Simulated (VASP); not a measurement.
Computed with optB86b-vdW, VASP's PBE PAW potentials (set 64) (plane waves; VASP 6.6.1).

Input for VASP

**POSCAR**
```
P
1.0
  1.6629336328  -5.2471372963   0.0000000000
  1.6629336328   5.2471372963   0.0000000000
  0.0000000000   0.0000000000   4.3556367709
P
4
Cartesian
  1.6629336328   4.1644226655   4.0168016348
  1.6629336328   1.0827146308   1.8389832494
  1.6629336328  -1.0827146308   2.5166535215
  1.6629336328  -4.1644226655   0.3388351361
```

**KPOINTS**
```
Automatic mesh
0
Gamma
9 9 7
0 0 0
```

### INCAR
```
AGGAC = 0.0
ALGO = Normal
EDIFF = 1E-6
EDIFFG = -0.02
ENCUT = 520
GGA = MK
IBRION = 2
ISIF = 3
ISMEAR = 1
LASPH = .TRUE.
LCHARG = .FALSE.
LREAL = .FALSE.
LUSE_VDW = .TRUE.
LWAVE = .FALSE.
NELM = 100
NSW = 60
PARAM1 = 0.1234
PARAM2 = 1.0
PREC = Accurate
SIGMA = 0.1
SYSTEM = P
```

POTCAR, in this order: P (PBE.64 set). Program: vasp_std.

Output of the run:

File OSZICAR:
```
       N       E                     dE             d eps       ncg     rms          rms(c)
DAV:   1     0.715514204291E+02    0.71551E+02   -0.85354E+03  2800   0.122E+03
DAV:   2    -0.120263789478E+02   -0.83578E+02   -0.81163E+02  3700   0.177E+02
DAV:   3    -0.164984149300E+02   -0.44720E+01   -0.44357E+01  3880   0.433E+01
DAV:   4    -0.165588931243E+02   -0.60478E-01   -0.60428E-01  3486   0.594E+00
DAV:   5    -0.165602245661E+02   -0.13314E-02   -0.13308E-02  3890   0.798E-01    0.938E+00
DAV:   6    -0.164899397998E+02    0.70285E-01   -0.60479E-02  3358   0.149E+00    0.561E+00
DAV:   7    -0.164637404255E+02    0.26199E-01   -0.10769E-01  3568   0.205E+00    0.263E-01
DAV:   8    -0.164634267578E+02    0.31367E-03   -0.87933E-03  3352   0.637E-01    0.109E-01
DAV:   9    -0.164634898460E+02   -0.63088E-04   -0.34570E-04  3882   0.139E-01    0.646E-02
DAV:  10    -0.164635049790E+02   -0.15133E-04   -0.42302E-05  3316   0.420E-02    0.264E-02
DAV:  11    -0.164635121453E+02   -0.71663E-05   -0.10391E-05  3502   0.291E-02    0.583E-03
DAV:  12    -0.164635123982E+02   -0.25293E-06   -0.30395E-07  2132   0.432E-03
   1 F= -.16463512E+02 E0= -.16463509E+02  d E =-.164635E+02
       N       E                     dE             d eps       ncg     rms          rms(c)
DAV:   1    -0.164637854350E+02   -0.27329E-03   -0.11525E-02  3112   0.687E-01    0.911E-02
DAV:   2    -0.164637272871E+02    0.58148E-04   -0.76217E-04  3768   0.178E-01    0.489E-02
DAV:   3    -0.164637003942E+02    0.26893E-04   -0.62419E-05  3764   0.489E-02    0.155E-02
DAV:   4    -0.164636987331E+02    0.16611E-05   -0.71303E-06  3520   0.171E-02    0.511E-03
DAV:   5    -0.164636992571E+02   -0.52399E-06   -0.42207E-07  1910   0.509E-03
   2 F= -.16463699E+02 E0= -.16463708E+02  d E =-.186859E-03
       N       E                     dE             d eps       ncg     rms          rms(c)
DAV:   1    -0.164637301650E+02   -0.31432E-04   -0.72828E-04  3094   0.173E-01    0.229E-02
DAV:   2    -0.164637263031E+02    0.38619E-05   -0.48396E-05  3744   0.450E-02    0.124E-02
DAV:   3    -0.164637241520E+02    0.21510E-05   -0.37363E-06  3270   0.121E-02    0.410E-03
DAV:   4    -0.164637236652E+02    0.48689E-06   -0.45400E-07  1664   0.457E-03
   3 F= -.16463724E+02 E0= -.16463729E+02  d E =-.211267E-03
```

**OUTCAR**
```
------------------------ aborting loop because EDIFF is reached ----------------------------------------
  FORCE on cell =-STRESS in cart. coord.  units (eV):
  Direction    XX          YY          ZZ          XY          YZ          ZX
  --------------------------------------------------------------------------------------
  Total        0.0727111      0.0247406      0.0021145      0.0000000      0.0000000      0.0000000
  in kB        1.5345196      0.5221344      0.0446255      0.0000000      0.0000000      0.0000000
  external PRESSURE =       0.7004265 kB  Pullay stress =       0.0000000 kB
  volume of cell :       75.92
      direct lattice vectors                 reciprocal lattice vectors
     1.663506783 -5.245545775 -0.000000000     0.300569860 -0.095318966  0.000000000
     1.663506783  5.245545775  0.000000000     0.300569860  0.095318966 -0.000000000
     0.000000000  0.000000000  4.350044151     0.000000000 -0.000000000  0.229882724
 POSITION                                       TOTAL-FORCE (eV/Angst)
 -----------------------------------------------------------------------------------
      1.66351      4.16376      4.01040         0.000000      0.004358      0.005899
      1.66351      1.08178      1.83538         0.000000     -0.004358      0.005899
      1.66351     -1.08178      2.51467         0.000000      0.004358     -0.005899
      1.66351     -4.16376      0.33965         0.000000     -0.004358     -0.005899
 -----------------------------------------------------------------------------------
    total drift:                                0.000000     -0.000000     -0.000000
  FREE ENERGIE OF THE ION-ELECTRON SYSTEM (eV)
  ---------------------------------------------------
  free  energy   TOTEN  =       -16.4637236652 eV

  energy  without entropy=      -16.4637408269  energy(sigma->0) =      -16.46372939

 reached required accuracy - stopping structural energy minimisation
```
(Selected blocks of OUTCAR.)

File CONTCAR:
```
P
   1.00000000000000
     1.6635067826961034   -5.2455457754412160   -0.0000000000000000
     1.6635067826961034    5.2455457754412160    0.0000000000000000
     0.0000000000000000    0.0000000000000000    4.3500441510624412
  P
     4
Direct
     0.1031144920377530    0.8968855079622471    0.9219213928250102
     0.3968855079622470    0.6031144920377529    0.4219213928250102
     0.6031144920377529    0.3968855079622470    0.5780786071749898
     0.8968855079622471    0.1031144920377530    0.0780786071749898
```

OUTCAR:
```
 val. band max:        6.5555344300   @ k =  -0.4444   0.4444   0.0000

 cond. band min:       6.5994651012   @ k =   0.4444   0.4444   0.0000


 Fermi energy:         6.5871068001

 k-point     1 :       0.0000    0.0000    0.0000
  band No.  band energies     occupation
      1      -9.1159      2.00000
      2      -6.1029      2.00000
      3      -2.8013      2.00000
      4      -0.3500      2.00000
      5       1.6838      2.00000
      6       1.9092      2.00000
      7       2.6395      2.00000
      8       3.7161      2.00000
      9       4.0498      2.00000
     10       5.2056      2.00000
     11       7.3758     -0.00000
     12       7.8338     -0.00000
     13       8.5403     -0.00000
     14       9.6867      0.00000

 k-point     2 :       0.1111   -0.0000    0.0000
  band No.  band energies     occupation
      1      -8.9637      2.00000
      2      -5.9720      2.00000
      3      -2.9010      2.00000
      4      -0.2013      2.00000
      5       1.4549      2.00000
      6       1.8138      2.00000
      7       1.9711      2.00000
      8       3.6343      2.00000
      9       3.7832      2.00000
     10       5.3349      2.00000
     11       7.5354     -0.00000
     12       8.8845      0.00000
     13       8.9871      0.00000
     14       9.5763      0.00000

 k-point     3 :       0.2222   -0.0000    0.0000
  band No.  band energies     occupation
      1      -8.5109      2.00000
      2      -5.5784      2.00000
      3      -3.3608      2.00000
      4       0.1373      2.00000
      5       0.2289      2.00000
      6       1.1233      2.00000
      7       2.1767      2.00000
      8       3.4046      2.00000
      9       3.9384      2.00000
     10       5.3880      2.00000
     11       7.5607     -0.00000
     12       8.1888     -0.00000
     13       9.3607      0.00000
     14       9.6779      0.00000

 k-point     4 :       0.3333   -0.0000    0.0000
  band No.  band energies     occupation
...
```

The compound is P in the black structure. This run relaxes it. Symmetry was kept, so distortions that lower it aren't found. The start is the result of an earlier pass. The band edges in the log are only those on the 9 × 9 × 7 mesh, which misses the Z point, where black phosphorus has its direct gap. So they give neither the size of the gap nor its kind.
